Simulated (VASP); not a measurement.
Consider the following.

```
C
1.0
    2.18163     0.00000     0.00000
   -1.09082     1.88935     0.00000
    0.00000     0.00000     3.54209
C
2
Cartesian
  0.00910   1.27609   0.87415
  1.08172   0.61326   2.66794
```

All values below come from PBE GGA, VASP's PBE PAW potentials (set 64) (plane waves; VASP). Run with 400 eV cut-off, 12×12×6 Γ-centred mesh, first-order Methfessel-Paxton smearing of 0.050 eV, potentials C.

At this cut-off the stress carries a Pulay error, which pulls relaxed volumes low.

Problem. Predict the energy per atom (σ→0), pressure, largest force, band gap (on the k-mesh) with the smallest direct gap where there is one.

Solution. 
```
Item                                                        Result
------------------------  ----------------------------------------
band gap (on the k-mesh)  none (metal, semimetal or under 0.01 eV)
energy per atom (σ→0)                               -4.737 eV/atom
pressure                                                -10.34 GPa
largest force                                           0.312 eV/Å
```

The structure was generated: C was put into an ordered model structure, which need not be its known phase. The cell was not relaxed at this level, atoms are displaced from their ideal sites.
